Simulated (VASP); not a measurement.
Given:

```yaml
crystal:
  lattice:
    - [4.59545, 0.00000, 0.00000]
    - [0.00000, 4.59545, 0.00000]
    - [0.00000, 0.00000, 4.59545]
  atoms:
    - { symbol: Cs, position: [0.00000, 0.00000, 0.00000] }
    - { symbol: Hg, position: [0.50000, 0.50000, 0.50000] }
    - { symbol: F, position: [0.00000, 0.50000, 0.50000] }
    - { symbol: F, position: [0.50000, 0.00000, 0.50000] }
    - { symbol: F, position: [0.50000, 0.50000, 0.00000] }
```

Calculation: PBE GGA, VASP's PBE PAW potentials (set 64) (plane waves; VASP). Numerical set-up: 520 eV cut-off, 5×5×5 Γ-centred mesh, tetrahedra, potentials Cs_sv Hg F.

Give the stress tensor in GPa (positive for a compressed cell).

```
2.80  0.00  0.00
0.00  2.80  0.00
0.00  0.00  2.80
```
The pressure is its mean diagonal, 2.80 GPa.

The structure comes from a computed database's CsHgF3 entry (Pm-3m); how it stands against other phases isn't given here. The cell was not relaxed at this level. The run is one of a series of settings (ISMEAR = -4, SIGMA removed against the base run), some of them coarse on purpose.
